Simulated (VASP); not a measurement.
All values below come from PBE GGA, VASP's PBE PAW potentials (set 64) (plane waves; VASP 6.6.1).

VASP input:

### KPOINTS
```
kpoints
0
gamma
 6 6 1
0 0 0
```

**INCAR**
```
LASPH = T
LWAVE = F
ALGO = Normal
SIGMA = 0.1   ! width (eV)
DIPOL = 0.5 0.5 0.5
LMAXMIX = 4
PREC = Normal
ISMEAR = 1
LVHAR = T
LCHARG = F
ENCUT = 400
SYSTEM = Rh16F
NELMIN = 4
IDIPOL = 3
NELM = 100
EDIFF = 1E-6   ! SCF stop (eV)
LORBIT = 11   ! lm-projected
LREAL = F
GGA = PE   ! PBE
LDIPOL = T
```

**POSCAR**
```
Rh16F
1.0
  5.4076469850   0.0000000000   0.0000000000
  2.7038234925   4.6831597521   0.0000000000
  0.0000000000   0.0000000000  20.7106107808
Rh F
16 1
Cartesian
  8.1065498267   4.6803188130   7.0785261414
  5.4125676358   4.6803188130   7.0785261414
  6.7595587313   2.3472617543   7.0785261414
  4.0557352388   2.3415798760   7.0644133326
  1.3519144501   0.7805281864   9.2447182227
  4.0557379426   0.7677765016   9.2487854201
  2.6927829135   3.1284839049   9.2487854201
  5.4186929716   3.1284839049   9.2487854201
  5.4058851612   1.5620673181  11.3958262298
  2.7055799087   1.5620673181  11.3958262298
  6.7595560274   3.9026315657  11.5100349530
  4.0557325349   3.9006003088  11.3958262298
  8.0973092979   4.6749837911  13.6027427139
  5.4218081651   4.6749837911  13.6027427139
  6.7595587315   2.3579317985  13.6027427139
  4.0557352388   2.3415798760  13.5518526052
  1.3519144501   0.7805281864  15.2044973628
```

POTCAR, in this order: Rh F (PBE.64 set). Program: vasp_std. Read from the step before: WAVECAR.

Output

### OSZICAR
```
       N       E                     dE             d eps       ncg     rms          rms(c)
DAV:   1    -0.114270146213E+03   -0.11427E+03   -0.69177E-02  2102   0.101E+00    0.172E+00
DAV:   2    -0.125039797776E+03   -0.10770E+02   -0.23525E+01  2162   0.251E+01    0.317E+01
DAV:   3    -0.114254260065E+03    0.10786E+02   -0.19242E+01  2218   0.210E+01    0.313E+00
DAV:   4    -0.114245793189E+03    0.84669E-02   -0.98225E-01  1664   0.292E+00    0.668E-01
DAV:   5    -0.114247646510E+03   -0.18533E-02   -0.43506E-02  1552   0.863E-01    0.320E-01
DAV:   6    -0.114247495309E+03    0.15120E-03   -0.91234E-03  1568   0.526E-01    0.258E-01
DAV:   7    -0.114246925933E+03    0.56938E-03   -0.21132E-03  1528   0.275E-01    0.876E-02
DAV:   8    -0.114246905814E+03    0.20119E-04   -0.46285E-04  1674   0.116E-01    0.708E-02
DAV:   9    -0.114246884212E+03    0.21602E-04   -0.13475E-04  1620   0.644E-02    0.520E-02
DAV:  10    -0.114246881755E+03    0.24566E-05   -0.11516E-04  1574   0.560E-02    0.427E-02
DAV:  11    -0.114246876317E+03    0.54381E-05   -0.67787E-05  1610   0.408E-02    0.244E-02
DAV:  12    -0.114246876673E+03   -0.35565E-06   -0.60755E-05  1578   0.427E-02    0.218E-02
DAV:  13    -0.114246872495E+03    0.41783E-05   -0.19007E-05  1486   0.271E-02    0.127E-02
DAV:  14    -0.114246871942E+03    0.55289E-06   -0.21977E-06   756   0.956E-03
   1 F= -.11424687E+03 E0= -.11424536E+03  d E =-.452115E-02
```

OUTCAR:
```
------------------------ aborting loop because EDIFF is reached ----------------------------------------
  FORCE on cell =-STRESS in cart. coord.  units (eV):
  Direction    XX          YY          ZZ          XY          YZ          ZX
  --------------------------------------------------------------------------------------
  Total       -7.5213928     -7.5213931     -0.9955598      0.0000000      0.0000000      0.0000000
  in kB      -22.9756940    -22.9756948     -3.0411491      0.0000000      0.0000000      0.0000000
  external PRESSURE =     -16.3308460 kB  Pullay stress =       0.0000000 kB
  volume of cell :      524.49
      direct lattice vectors                 reciprocal lattice vectors
     5.407646985  0.000000000  0.000000000     0.184923314 -0.106765523  0.000000000
     2.703823493  4.683159752  0.000000000     0.000000000  0.213531046  0.000000000
     0.000000000  0.000000000 20.710610781     0.000000000  0.000000000  0.048284428
 POSITION                                       TOTAL-FORCE (eV/Angst)
 -----------------------------------------------------------------------------------
      8.10655      4.68032      7.07853        -0.004924     -0.002843     -0.012522
      5.41257      4.68032      7.07853         0.004924     -0.002843     -0.012522
      6.75956      2.34726      7.07853         0.000000      0.005685     -0.012522
      4.05574      2.34158      7.06441        -0.000000     -0.000000      0.009647
      1.35191      0.78053      9.24472         0.000000      0.000000     -0.007605
      4.05574      0.76778      9.24879         0.000000      0.001075     -0.013869
      2.69278      3.12848      9.24879         0.000931     -0.000537     -0.013869
      5.41869      3.12848      9.24879        -0.000931     -0.000537     -0.013869
      5.40589      1.56207     11.39583        -0.002254      0.001301     -0.003888
      2.70558      1.56207     11.39583         0.002254      0.001301     -0.003888
      6.75956      3.90263     11.51003        -0.000000      0.000000      0.015095
      4.05573      3.90060     11.39583         0.000000     -0.002602     -0.003888
      8.09731      4.67498     13.60274        -0.005764     -0.003328      0.014165
      5.42181      4.67498     13.60274         0.005764     -0.003328      0.014165
      6.75956      2.35793     13.60274         0.000000      0.006656      0.014165
      4.05574      2.34158     13.55185         0.000000      0.000000      0.020443
      1.35191      0.78053     15.20450        -0.000000      0.000000      0.010763
 -----------------------------------------------------------------------------------
    total drift:                                0.004380      0.002529     -0.002373
  FREE ENERGIE OF THE ION-ELECTRON SYSTEM (eV)
  ---------------------------------------------------
  free  energy   TOTEN  =      -114.2468719418 eV

  energy  without entropy=     -114.2423507895  energy(sigma->0) =     -114.24536489

 total charge

# of ion       s       p       d       tot
------------------------------------------
    1        0.485   0.423   7.361   8.268
    2        0.485   0.423   7.361   8.268
    3        0.485   0.423   7.361   8.268
    4        0.467   0.420   7.358   8.245
    5        0.505   0.585   7.348   8.438
    6        0.499   0.576   7.346   8.422
    7        0.499   0.576   7.346   8.422
    8        0.499   0.576   7.346   8.422
    9        0.501   0.580   7.342   8.423
   10        0.501   0.580   7.342   8.423
   11        0.512   0.594   7.342   8.448
   12        0.501   0.580   7.342   8.423
   13        0.459   0.448   7.359   8.266
   14        0.459   0.448   7.359   8.266
   15        0.459   0.448   7.359   8.266
   16        0.474   0.415   7.396   8.285
   17        1.779   4.278   0.000   6.057
--------------------------------------------------
tot          9.568  12.373 117.669 139.610
```
(Selected blocks of OUTCAR.)

At this cut-off the stress carries a Pulay error, which pulls relaxed volumes low.

The cell is a thin slab with vacuum, built from Rh (fcc): (111) face, F adsorbed.
